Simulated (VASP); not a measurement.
Consider the following.

```
CELL_PARAMETERS angstrom
      3.71219     0.00000     0.00000
      0.00000     3.71219     0.00000
      0.00000     0.00000     3.71219
ATOMIC_POSITIONS crystal
  Al 0.00000 0.00000 0.00000
  Ni 0.00000 0.50000 0.50000
  Ni 0.50000 0.00000 0.50000
  Ni 0.50000 0.50000 0.00000
```
Starting moments (μB, in the order of the record's atoms Al Ni Ni Ni): 0.0 -0.3 -0.3 -0.3.

All values below come from vdW-DF2, VASP's PBE PAW potentials (set 64) (plane waves; VASP). Run with 520 eV cut-off, 8×8×8 Γ-centred mesh, first-order Methfessel-Paxton smearing of 0.10 eV, potentials Al Ni.

Q: The job: Ni₃Al (L1_2), 4 atoms, vdW-DF2, static run, 520 eV, 8×8×8 Γ-centred mesh. Roughly how much core time does it take on a busy server core?

A: About 3 core-minutes (one run on a shared machine, a rough figure). It had 35 irreducible k-points, 20 bands, up to 1406 plane waves and 16 electronic steps.

The compound is Ni3Al in the L1_2 structure. This cell is one point of a volume scan, at 1.06 of the reference volume.
